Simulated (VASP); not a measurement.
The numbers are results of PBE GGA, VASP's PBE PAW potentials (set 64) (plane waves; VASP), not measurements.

The input files of a VASP run:

**INCAR**
```
SYSTEM = LaScO3
PREC = Accurate
ENCUT = 400
EDIFF = 1E-6
NELM = 100
ALGO = Normal
LREAL = Auto
LASPH = .TRUE.
ISMEAR = 0
SIGMA = 0.01
GGA = PE
LMAXMIX = 6
LWAVE = .FALSE.
LCHARG = .FALSE.
ISIF = 2
```

### POSCAR
```
LaScO3
1
    5.8168780000     0.0000000000     0.0000000000
    0.0000000000     8.1208950000     0.0000000000
    0.0000000000     0.0000000000     5.6981360000
La Sc O
4 4 12
Direct
  0.9553800000   0.2500000000   0.0114600000
  0.0446200000   0.7500000000   0.9885400000
  0.5446200000   0.7500000000   0.5114600000
  0.4553800000   0.2500000000   0.4885400000
  0.5000000000   0.0000000000   0.0000000000
  0.0000000000   0.0000000000   0.5000000000
  0.0000000000   0.5000000000   0.5000000000
  0.5000000000   0.5000000000   0.0000000000
  0.5337700000   0.2500000000   0.8994800000
  0.4662300000   0.7500000000   0.1005200000
  0.9662300000   0.7500000000   0.3994800000
  0.0337700000   0.2500000000   0.6005200000
  0.2962800000   0.9464800000   0.7036200000
  0.7037200000   0.0535200000   0.2963800000
  0.2037200000   0.0535200000   0.2036200000
  0.7962800000   0.9464800000   0.7963800000
  0.7962800000   0.5535200000   0.7963800000
  0.2037200000   0.4464800000   0.2036200000
  0.7037200000   0.4464800000   0.2963800000
  0.2962800000   0.5535200000   0.7036200000
```

File KPOINTS:
```
Regular mesh
0
Gamma
5 4 5
```

POTCAR, in this order: La Sc_sv O (PBE.64 set). Program: vasp_std.

At this cut-off the stress carries a Pulay error, which pulls relaxed volumes low.

Question: Predict the energy per atom (σ→0), pressure, band gap (on the k-mesh).

Answer: 
The energy per atom (σ→0) comes out as -8.747 eV/atom. The band gap (on the k-mesh) is 3.93 eV and the pressure is -3.21 GPa.

**OSZICAR**
```
...
DAV:  13    -0.174943211069E+03   -0.15157E-03   -0.40610E-03 10000   0.416E-01    0.838E-02
DAV:  14    -0.174943281452E+03   -0.70383E-04   -0.11410E-03  9680   0.168E-01    0.595E-02
DAV:  15    -0.174943272676E+03    0.87765E-05   -0.25062E-04  9400   0.992E-02    0.345E-02
DAV:  16    -0.174943273928E+03   -0.12525E-05   -0.18712E-04  9848   0.639E-02    0.208E-02
DAV:  17    -0.174943266841E+03    0.70876E-05   -0.61923E-05  9424   0.440E-02    0.102E-02
DAV:  18    -0.174943266277E+03    0.56328E-06   -0.23496E-05  8400   0.219E-02    0.484E-03
DAV:  19    -0.174943265961E+03    0.31593E-06   -0.12891E-06  4040   0.120E-02
   1 F= -.17494327E+03 E0= -.17494327E+03  d E =-.951514-136
```

The structure comes from a computed database's LaScO3 entry; how it stands against other phases isn't given here. The cell was not relaxed at this level.
